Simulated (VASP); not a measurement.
All values below come from r2SCAN meta-GGA, VASP's PBE PAW potentials (set 64) (plane waves; VASP 6.6.1).

A VASP calculation is set up with these files.

**POSCAR**
```
GeS2
1
   -2.8261089247     2.8261089247     4.5059653633
    2.8261089247    -2.8261089247     4.5059653633
    2.8261089247     2.8261089247    -4.5059653633
Ge S
2 4
Direct
  0.0000000000   0.0000000000   0.0000000000
  0.7500000000   0.2500000000   0.5000000000
  0.6452516038   0.6250000000   0.5202516038
  0.3750000000   0.8952516038   0.0202516038
  0.1047483962   0.1250000000   0.4797483962
  0.8750000000   0.3547483962   0.9797483962
```

KPOINTS:
```
K-points
0
gamma
  5 5 5
0 0 0
```

**INCAR**
```
LREAL = .FALSE.   ! projection in real space or not
LCHARG = .FALSE.
LWAVE = .FALSE.
SYSTEM = GeS2
IBRION = 2
LASPH = .TRUE.
PREC = Accurate
ISMEAR = 0
ENCUT = 400   ! plane-wave cut-off (eV)
METAGGA = R2SCAN
ALGO = Normal
LMAXMIX = 4   ! l cut-off of mixed one-centre charges
NELM = 100   ! most electronic steps
NSW = 60
ISIF = 3
EDIFFG = -0.02   ! ionic stop
LMIXTAU = .TRUE.
EDIFF = 1E-6   ! SCF stop (eV)
SIGMA = 0.05
```

POTCAR, in this order: Ge_d S (PBE.64 set). Program: vasp_std.

Output

**OSZICAR**
```
       N       E                     dE             d eps       ncg     rms          rms(c)
DAV:   1     0.433950658464E+03    0.43395E+03   -0.22183E+04  1380   0.269E+03
DAV:   2     0.567740180091E+01   -0.42827E+03   -0.41718E+03  1209   0.722E+02
DAV:   3    -0.670644289539E+02   -0.72742E+02   -0.71856E+02  1340   0.177E+02
DAV:   4    -0.707311447243E+02   -0.36667E+01   -0.36536E+01  1334   0.502E+01
DAV:   5    -0.708505916838E+02   -0.11945E+00   -0.11940E+00  1477   0.849E+00    0.151E+01
DAV:   6    -0.638549148951E+02    0.69957E+01   -0.26757E+00  1600   0.200E+01    0.122E+01
DAV:   7    -0.600488223249E+02    0.38061E+01   -0.14037E+00  1263   0.826E+00    0.206E+00
DAV:   8    -0.622628631371E+02   -0.22140E+01   -0.16408E+00  1193   0.753E+00    0.132E+00
DAV:   9    -0.615885090320E+02    0.67435E+00   -0.24283E-01  1187   0.359E+00    0.100E+00
DAV:  10    -0.621293800444E+02   -0.54087E+00   -0.16736E-01  1151   0.250E+00    0.347E-01
DAV:  11    -0.621739774293E+02   -0.44597E-01   -0.36294E-02  1368   0.126E+00    0.927E-02
DAV:  12    -0.621746147903E+02   -0.63736E-03   -0.74234E-03  1263   0.775E-01    0.141E-01
DAV:  13    -0.621771497621E+02   -0.25350E-02   -0.23457E-03  1298   0.381E-01    0.355E-02
DAV:  14    -0.621773001372E+02   -0.15038E-03   -0.14444E-03  1235   0.278E-01    0.118E-02
DAV:  15    -0.621780667467E+02   -0.76661E-03   -0.37214E-04  1326   0.158E-01    0.189E-02
DAV:  16    -0.621780298137E+02    0.36933E-04   -0.35003E-05  1147   0.465E-02    0.460E-03
DAV:  17    -0.621780902411E+02   -0.60427E-04   -0.24100E-05  1168   0.364E-02    0.277E-03
DAV:  18    -0.621780906672E+02   -0.42607E-06   -0.96010E-07   873   0.828E-03
   1 F= -.62178091E+02 E0= -.62178091E+02  d E =-.621781E+02
```

**OUTCAR**
```
------------------------ aborting loop because EDIFF is reached ----------------------------------------
  FORCE on cell =-STRESS in cart. coord.  units (eV):
  Direction    XX          YY          ZZ          XY          YZ          ZX
  --------------------------------------------------------------------------------------
  Total        0.0847650      0.0847650      0.0923884      0.0000000      0.0000000      0.0000000
  in kB        0.9434117      0.9434117      1.0282583      0.0000000      0.0000000      0.0000000
  external PRESSURE =       0.9716939 kB  Pullay stress =       0.0000000 kB
  volume of cell :      143.95
      direct lattice vectors                 reciprocal lattice vectors
    -2.826108925  2.826108925  4.505965363     0.000000000  0.176921702  0.110964013
     2.826108925 -2.826108925  4.505965363     0.176921702  0.000000000  0.110964013
     2.826108925  2.826108925 -4.505965363     0.176921702  0.176921702  0.000000000
 POSITION                                       TOTAL-FORCE (eV/Angst)
 -----------------------------------------------------------------------------------
      0.00000      0.00000      0.00000         0.000000      0.000000     -0.000000
     -0.00000      2.82611      2.25298        -0.000000      0.000000      0.000000
      1.41305      1.52752      3.37947         0.000000     -0.010213     -0.000000
      1.52752     -1.41305      5.63246        -0.010213      0.000000     -0.000000
      1.41305      1.29859     -1.12649         0.000000      0.010213     -0.000000
      1.29859      4.23916      1.12649         0.010213      0.000000     -0.000000
 -----------------------------------------------------------------------------------
    total drift:                                0.000650      0.000650      0.000417
  FREE ENERGIE OF THE ION-ELECTRON SYSTEM (eV)
  ---------------------------------------------------
  free  energy   TOTEN  =       -62.1780906672 eV

  energy  without entropy=      -62.1780906672  energy(sigma->0) =      -62.17809067

 reached required accuracy - stopping structural energy minimisation
```
(Selected blocks of OUTCAR.)

The structure comes from a computed database's GeS2 entry (I-42d); how it stands against other phases isn't given here. It was relaxed first. The start is the result of an earlier pass.
